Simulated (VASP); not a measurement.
Level of theory: optB86b-vdW, VASP's PBE PAW potentials (set 64) (plane waves; VASP).

The input files of a VASP run:

### KPOINTS
```
Automatic mesh
0
Gamma
 6 6 6
```

### POSCAR
```
TlCl
1.0
  3.8400000000   0.0000000000   0.0000000000
  0.0000000000   3.8400000000   0.0000000000
  0.0000000000   0.0000000000   3.8400000000
Tl Cl
1 1
Cart
  0.0000000000   0.0000000000   0.0000000000
  1.9200000000   1.9200000000   1.9200000000
```

INCAR:
```
! general
SYSTEM    =  TlCl
PREC      =  Accurate
ENCUT     =  520   ! plane-wave cut-off (eV)
LREAL     =  .False.
LASPH     =  .True.

! electronic loop
EDIFF     =  1E-6
NELM      =  100   ! most electronic steps
ALGO      =  Normal   ! blocked Davidson
LMAXMIX   =  4   ! l cut-off of mixed one-centre charges

! smearing
ISMEAR    =  0   ! Gaussian
SIGMA     =  0.05

! functional
GGA       =  MK
LUSE_VDW  =  .True.
AGGAC     =  0.0
PARAM1    =  0.1234
PARAM2    =  1.0

! ions
IBRION    =  2
NSW       =  60
ISIF      =  3   ! ions, shape and volume
EDIFFG    =  -0.01   ! ionic stop

! output
LWAVE     =  .False.
LCHARG    =  .False.
```

POTCAR, in this order: Tl_d Cl (PBE.64 set). Program: vasp_std.

The run wrote:

OUTCAR:
```
 ion  position               nearest neighbor table
   1  0.000  0.000  0.000-   2 3.33   2 3.33   2 3.33   2 3.33   2 3.33   2 3.33   2 3.33   2 3.33
  LATTYP: Found a simple cubic cell.
 ALAT       =     3.8400000000
 Subroutine PRICEL returns:
 Original cell was already a primitive cell.
 Subroutine GETGRP returns: Found 48 space group operations
The static configuration has the point symmetry O_h .
The dynamic configuration has the point symmetry O_h .
 Subroutine INISYM returns: Found 48 space group operations
 Subroutine IBZKPT returns following result:
 Found     20 irreducible k-points:

 Following reciprocal coordinates:
            Coordinates               Weight
  0.000000  0.000000  0.000000      1.000000
  0.166667  0.000000  0.000000      6.000000
  0.333333  0.000000  0.000000      6.000000
  0.500000  0.000000  0.000000      3.000000
  0.166667  0.166667  0.000000     12.000000
  0.333333  0.166667  0.000000     24.000000
  0.500000  0.166667  0.000000     12.000000
  0.333333  0.333333  0.000000     12.000000
  0.500000  0.333333  0.000000     12.000000
  0.500000  0.500000  0.000000      3.000000
  0.166667  0.166667  0.166667      8.000000
  0.333333  0.166667  0.166667     24.000000
  0.500000  0.166667  0.166667     12.000000
  0.333333  0.333333  0.166667     24.000000
  0.500000  0.333333  0.166667     24.000000
  0.500000  0.500000  0.166667      6.000000
  0.333333  0.333333  0.333333      8.000000
  0.500000  0.333333  0.333333     12.000000
  0.500000  0.500000  0.333333      6.000000
  0.500000  0.500000  0.500000      1.000000
   k-points           NKPTS =     20   k-points in BZ     NKDIM =     20   number of bands    NBANDS=     14
   number of dos      NEDOS =    301   number of ions     NIONS =      2
   total plane-waves  NPLWV =  27000
   dimension x,y,z NGX =    30 NGY =   30 NGZ =   30
   dimension x,y,z NGXF=    60 NGYF=   60 NGZF=   60
   ions per type =               1   1
   PREC   = accura    normal or accurate (medium, high low for compatibility)
   ISTART =      0    job   : 0-new  1-cont  2-samecut
   ICHARG =      2    charge: 1-file 2-atom 10-const
   ISPIN  =      1    spin polarized calculation?
   LNONCOLLINEAR =      F non collinear calculations
   LSORBIT =      F    spin-orbit coupling
   INIWAV =      1    electr: 0-lowe 1-rand  2-diag
   ENCUT  =  520.0 eV  38.22 Ry    6.18 a.u.   7.14  7.14  7.14*2*pi/ulx,y,z
   NELM   =    100;   NELMIN=  2; NELMDL= -5     # of ELM steps
   EDIFF  = 0.1E-05   stopping-criterion for ELM
   LREAL  =      F    real-space projection
   NLSPLINE    = F    spline interpolate recip. space projectors
   LMAXMIX     =    4 max onsite mixed and CHGCAR
   VOSKOWN=      0    Vosko Wilk Nusair interpolation
   EDIFFG = -.1E-01   stopping-criterion for IOM
   NSW    =     60    number of steps for IOM
   NBLOCK =      1;   KBLOCK =     60    inner block; outer block
   IBRION =      2    ionic relax: 0-MD 1-quasi-New 2-CG
   NFREE  =      1    steps in history (QN), initial steepest desc. (CG)
   ISIF   =      3    stress and relaxation
   ISYM   =      2    0-nonsym 1-usesym 2-fastsym
   TEIN   =    0.0    initial temperature
   TEBEG  =    0.0;   TEEND  =   0.0 temperature during run
   SMASS  =  -3.00    Nose mass-parameter (am)
   PSTRESS=    0.0 pullay stress
   NELECT =      20.0000    total number of electrons
   EFERMI =   0.00;   METHOD = LEGACY
   ISMEAR =     0;   SIGMA  =   0.05  broadening in eV -4-tet -1-fermi 0-gaus
   IALGO  =     38    algorithm
   LDIAG  =      T    sub-space diagonalisation (order eigenvalues)
   IMIX   =      4    mixing-type and parameters
     AMIX     =   0.40;   BMIX     =  1.00
     AMIX_MAG =   1.60;   BMIX_MAG =  1.00
     AMIN     =   0.10
...
```

**OSZICAR**
```
       N       E                     dE             d eps       ncg     rms          rms(c)
DAV:   1     0.102254968948E+03    0.10225E+03   -0.10057E+04   592   0.125E+03
DAV:   2     0.231474113668E+01   -0.99940E+02   -0.96448E+02   704   0.253E+02
DAV:   3    -0.176879066795E+01   -0.40835E+01   -0.40749E+01   626   0.462E+01
DAV:   4    -0.179702498893E+01   -0.28234E-01   -0.28233E-01   674   0.463E+00
DAV:   5    -0.179743637151E+01   -0.41138E-03   -0.41138E-03   668   0.536E-01    0.302E+00
DAV:   6    -0.143472574246E+01    0.36271E+00   -0.74699E-01   644   0.514E+00    0.199E+00
DAV:   7    -0.141077642333E+01    0.23949E-01   -0.13926E-01   584   0.201E+00    0.122E+00
DAV:   8    -0.141034906563E+01    0.42736E-03   -0.21021E-02   608   0.115E+00    0.195E-01
DAV:   9    -0.141007074853E+01    0.27832E-03   -0.17167E-03   670   0.243E-01    0.100E-01
DAV:  10    -0.141029173271E+01   -0.22098E-03   -0.47539E-04   584   0.142E-01    0.258E-02
DAV:  11    -0.141029133175E+01    0.40097E-06   -0.12379E-05   674   0.293E-02    0.893E-03
DAV:  12    -0.141029189668E+01   -0.56493E-06   -0.23141E-06   526   0.126E-02
   1 F= -.14102919E+01 E0= -.14102919E+01  d E =-.141029E+01
       N       E                     dE             d eps       ncg     rms          rms(c)
DAV:   1    -0.147016009999E+01   -0.59869E-01   -0.10884E+00   560   0.904E+00    0.141E+00
DAV:   2    -0.141955293370E+01    0.50607E-01   -0.10975E-01   560   0.263E+00    0.425E-01
DAV:   3    -0.141316483615E+01    0.63881E-02   -0.24049E-02   560   0.129E+00    0.307E-01
DAV:   4    -0.141300493575E+01    0.15990E-03   -0.74252E-04   630   0.219E-01    0.802E-02
DAV:   5    -0.141299370617E+01    0.11230E-04   -0.12093E-04   608   0.743E-02    0.217E-02
DAV:   6    -0.141299440653E+01   -0.70036E-06   -0.10658E-05   566   0.249E-02    0.583E-03
DAV:   7    -0.141299453484E+01   -0.12831E-06   -0.88176E-07   328   0.806E-03
   2 F= -.14129945E+01 E0= -.14129945E+01  d E =-.270264E-02
       N       E                     dE             d eps       ncg     rms          rms(c)
DAV:   1    -0.142153961908E+01   -0.85452E-02   -0.15810E-01   560   0.346E+00    0.539E-01
DAV:   2    -0.141422828019E+01    0.73113E-02   -0.15617E-02   560   0.994E-01    0.163E-01
DAV:   3    -0.141328900178E+01    0.93928E-03   -0.35203E-03   560   0.494E-01    0.120E-01
DAV:   4    -0.141327060960E+01    0.18392E-04   -0.10969E-04   630   0.840E-02    0.297E-02
DAV:   5    -0.141326948388E+01    0.11257E-05   -0.19786E-05   608   0.303E-02    0.760E-03
DAV:   6    -0.141326966553E+01   -0.18165E-06   -0.17272E-06   420   0.102E-02
   3 F= -.14132697E+01 E0= -.14132697E+01  d E =-.297777E-02
```

File OUTCAR:
```
------------------------ aborting loop because EDIFF is reached ----------------------------------------
  FORCE on cell =-STRESS in cart. coord.  units (eV):
  Direction    XX          YY          ZZ          XY          YZ          ZX
  --------------------------------------------------------------------------------------
  Total       -0.0103898     -0.0103898     -0.0103898      0.0000000      0.0000000      0.0000000
  in kB       -0.3010386     -0.3010386     -0.3010386      0.0000000      0.0000000      0.0000000
  external PRESSURE =      -0.3010386 kB  Pullay stress =       0.0000000 kB
  volume of cell :       55.30
      direct lattice vectors                 reciprocal lattice vectors
     3.809773202  0.000000000 -0.000000000     0.262482816  0.000000000  0.000000000
     0.000000000  3.809773202 -0.000000000     0.000000000  0.262482816  0.000000000
    -0.000000000 -0.000000000  3.809773202     0.000000000  0.000000000  0.262482816
  FREE ENERGIE OF THE ION-ELECTRON SYSTEM (eV)
  ---------------------------------------------------
  free  energy   TOTEN  =        -1.4132696655 eV

  energy  without entropy=       -1.4132696655  energy(sigma->0) =       -1.41326967

 reached required accuracy - stopping structural energy minimisation
```
(Selected blocks of OUTCAR.)

**CONTCAR**
```
TlCl
   1.00000000000000
     3.8097732022812223    0.0000000000000000   -0.0000000000000000
     0.0000000000000000    3.8097732022812223   -0.0000000000000000
    -0.0000000000000000   -0.0000000000000000    3.8097732022812223
  Tl              Cl
     1     1
Direct
     0.0000000000000000    0.0000000000000000    0.0000000000000000
     0.5000000000000000    0.5000000000000000    0.5000000000000000
```

Energy and stress use the plane-wave basis of the starting cell.

The compound is TlCl in the CsCl type structure. This run relaxes it. Symmetry was kept, so distortions that lower it aren't found.
